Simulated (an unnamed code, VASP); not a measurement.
# Cross-check of Ta2O5 (amorphous Ta2O5) between VASP and the unnamed code, part 2 of 2

One calculation is typed for both programs; each brings its own data sets. How far apart do they land? Of the first pair: The structure shown is the start of the unnamed-code relaxation below; VASP solves that cell, so the two are compared at the walk's first step.

VASP 6.6.1 and the unnamed code.

So far. Step 3 (VASP: single point, PBE, start cell, pair 1): The run ends at a pressure of 2.12 GPa, with forces up to 3.4 eV/Å.

## (4) Comparison

Known differences besides the potentials themselves: the data sets hold 896 valence electrons in the unnamed code (on its default PAW (the set named soft_2) files) and 832 in VASP; the cutoff is 420 eV in the unnamed code and 520 eV in VASP (PREC = Accurate, projectors in real space). Total energies have different zeros and are not compared.

Forces on 10 of the 112 atoms, those with the largest forces and the largest differences (eV/Å; atoms numbered as in POSCAR):

```
 atom         unnamed x, y, z           VASP x, y, z
  O19   -0.283, -3.396, 0.765  -0.308, -3.354, 0.688
  O61   -0.007, -0.688, 0.331  -0.107, -0.853, 0.274
 Ta87    0.466, 1.297, -2.780   0.462, 1.251, -2.753
 Ta90   -2.929, -0.308, 0.014  -2.966, -0.227, 0.037
 Ta95    1.744, -2.007, 0.266   1.812, -2.013, 0.244
Ta102    1.588, 1.546, -1.315   1.588, 1.609, -1.358
Ta103    -0.286, 0.742, 0.719   -0.171, 0.911, 0.708
Ta105    2.775, -0.435, 0.110   2.827, -0.482, 0.069
Ta107   -1.910, -1.150, 0.820  -1.971, -1.185, 0.743
Ta108  -0.923, -0.834, -0.098  -1.078, -0.909, 0.008
```

The forces differ by 61 meV/Å r.m.s., which is 7.3 % of the r.m.s. force of 0.834 eV/Å (both taken over all components).

## (5) the unnamed code: relaxation, PBE

This run makes the geometry at which the two programs are then compared. The cell compared in this pair holds 1702.45 Å³, against 1567.90 Å³ for the pair before.

The structure compared here is the end of the unnamed-code relaxation.

This is the run of step 2 again, met here at its other cell.

## (6) VASP: single point, PBE, relaxed cell, pair 2

The same cell, functional, mesh and smearing now go to VASP, with its own data sets.

File INCAR:

```
SYSTEM = Ta2O5
PREC = Accurate
ENCUT = 600
EDIFF = 1E-06
NELM = 120
ISMEAR = 0
SIGMA = 0.05
LREAL = Auto
ALGO = Normal
GGA = PE
NBANDS = 496
LASPH = .TRUE.
LORBIT = 11
LWAVE = .FALSE.
LCHARG = .FALSE.
ISIF = 2
GGA_COMPAT = .FALSE.
EFERMI = MIDGAP
NCORE = 4
```

File POSCAR:

```
Ta2O5
1.0
   12.0617720000      0.1389430000      0.2206490000
    0.1389430000     11.7158910000      0.1464260000
    0.2206490000      0.1464260000     12.0546850000
O Ta
80 32
Direct
    0.2648600000      0.6227900000      0.2266600000
    0.5601000000      0.3830100000      0.1165700000
    0.4434000000      0.0651200000      0.6625600000
    0.4431000000      0.2221500000      0.2952700000
    0.2879300000      0.1308100000      0.4899700000
    0.1203800000      0.3187300000      0.3839500000
    0.1458700000      0.8010100000      0.2953700000
    0.0486400000      0.3249700000      0.9862900000
    0.1431800000      0.5807000000      0.0264500000
    0.2687500000      0.2161700000      0.9045500000
    0.8318100000      0.3489800000      0.7439000000
    0.3203300000      0.9056100000      0.4944200000
    0.1388800000      0.6198800000      0.6830800000
    0.2083600000      0.4451900000      0.8641900000
    0.8820400000      0.0016200000      0.0521800000
    0.5681700000      0.4619600000      0.6572300000
    0.7842000000      0.9679000000      0.3242300000
    0.0280200000      0.6125100000      0.2417500000
    0.8380600000      0.8787800000      0.8484400000
    0.3050200000      0.3626100000      0.0793600000
    0.7351100000      0.6448300000      0.8311800000
    0.1454200000      0.9696600000      0.6422200000
    0.8192200000      0.4172900000      0.9722300000
    0.5275100000      0.5920400000      0.4231100000
    0.8863600000      0.1163500000      0.6815800000
    0.5314500000      0.8948100000      0.8147100000
    0.4087900000      0.4600900000      0.2604000000
    0.3499100000      0.5532200000      0.6497300000
    0.1872100000      0.3935000000      0.6322100000
    0.6533500000      0.2912800000      0.3117800000
[... 76 atom lines left out ...]
    0.7896800000      0.2345300000      0.6446900000
    0.2243900000      0.2987600000      0.7706500000
    0.8483200000      0.0570300000      0.2122900000
    0.1616800000      0.9705500000      0.2092300000
    0.5565900000      0.2048300000      0.4036100000
    0.3899100000      0.5967900000      0.3399100000
```

File KPOINTS:

```
Automatic mesh
0
Gamma
1 1 1
0 0 0
```

The projector-augmented-wave data sets are O and Ta_pv (PBE family, release 64).

The run is started by

```bash
$ mpirun -np 16 vasp_gam
```

Numbers of over 12 decimals in the logs are rounded to 6 here.

Log:

```text
[... set-up lines as in an earlier step ...]
 entering main loop
       N       E                     dE             d eps       ncg     rms          rms(c)
DAV:   1     0.110113529883E+05    0.11011E+05   -0.56240E+05  1000   0.196E+03
DAV:   2    -0.113508401499E+03   -0.11125E+05   -0.10686E+05  1160   0.546E+02
DAV:   3    -0.128697797226E+04   -0.11735E+04   -0.11648E+04  1104   0.171E+02
DAV:   4    -0.132010147151E+04   -0.33123E+02   -0.32980E+02  1152   0.302E+01
[...]
DAV:  16    -0.108160212648E+04   -0.28323E-05   -0.54812E-05  1312   0.164E-02    0.995E-03
DAV:  17    -0.108160212745E+04   -0.97608E-06   -0.15091E-05  1224   0.821E-03    0.585E-03
DAV:  18    -0.108160212764E+04   -0.18581E-06   -0.31832E-06   904   0.362E-03
   1 F= -.10816021E+04 E0= -.10816021E+04  d E =0.000000E+00
```

OUTCAR, selected parts (step 6):

```text
  FREE ENERGIE OF THE ION-ELECTRON SYSTEM (eV)
  ---------------------------------------------------
  free  energy   TOTEN  =     -1081.6021276390 eV

  energy  without entropy=    -1081.6021276390  energy(sigma->0) =    -1081.60212764

[... 1 part as in an earlier step ...]
```

The run ends at a pressure of 0.64 GPa, with forces up to 0.22 eV/Å.

## (7) Differences

What differs besides the data sets and the points named for the pairs above, as far as they apply: the data sets hold 896 valence electrons in the unnamed code (on its default PAW (the set named soft_2) files) and 832 in VASP; the cutoff is 420 eV in the unnamed code and 600 eV in VASP (PREC = Accurate, projectors in real space). Total energies have different zeros and are not compared.

Compared:

```
              quantity  unnamed  VASP  difference
        pressure (GPa)   -0.01   0.64       -0.65
gap on the k mesh (eV)   3.096  3.060      +0.036
```

Forces on 7 of the 112 atoms, those with the largest forces and the largest differences (eV/Å; atoms numbered as in POSCAR):

```
 atom        unnamed x, y, z            VASP x, y, z
  O19    0.005, 0.000, 0.001   -0.038, 0.187, -0.025
  O56    0.001, 0.003, 0.005  -0.080, -0.126, -0.110
  O61   0.000, -0.003, 0.001  -0.074, -0.198, -0.042
 Ta83    0.004, 0.009, 0.001  -0.067, -0.074, -0.158
 Ta87  -0.003, -0.008, 0.002    0.010, -0.188, 0.025
 Ta92   0.002, -0.007, 0.003     0.129, 0.034, 0.109
Ta103   -0.001, 0.004, 0.003    0.097, 0.171, -0.014
```

The forces differ by 64 meV/Å r.m.s., where the r.m.s. force is 0.004 eV/Å in the unnamed code and 0.063 eV/Å in VASP: the atoms lie near their places of rest in the unnamed code, so a percentage would say little (all taken over all components). A gap on the mesh is an upper bound, since the band edges may lie between its points; neither run holds spin-orbit coupling, which can move the band edges of a compound of Ta.

## (8) Summary of results

* r.m.s. force difference (single point, PBE, start cell, pair 1): 7.3 % of the r.m.s. force
* r.m.s. force difference (single point, PBE, relaxed cell, pair 2): 64 meV/Å
* difference in pressure (single point, PBE, relaxed cell, pair 2): -0.65 GPa

What this shows: The r.m.s. force difference is 64 meV/Å (single point, PBE, relaxed cell, pair 2), beyond the 12 meV/Å picked in this series as the mark of a large difference. The data sets hold unlike numbers of valence electrons (896 in the unnamed code and 832 in VASP), so part of the differences may come from the potentials. What causes the difference of the single point, PBE, start cell, pair 1 pair stays open here. What causes the difference of the single point, PBE, relaxed cell, pair 2 pair stays open here. How closely two codes agree says nothing of how well the functional describes the real material.

[Lines on the potential files, build, host, timing and source positions are cut from VASP's logs without a mark.]

[Logs are printed without paths, hosts, clocks, repeated set-up lines and the standing remarks that a program may print on its own settings, such as how far it seeks lower states.]

[Hosts, paths, dates, database ids (printed as entryN), source tags and the programs' standing remarks are cut or masked in the printed files.]

[VASP runs that did not converge can be left out without a line of their own.]
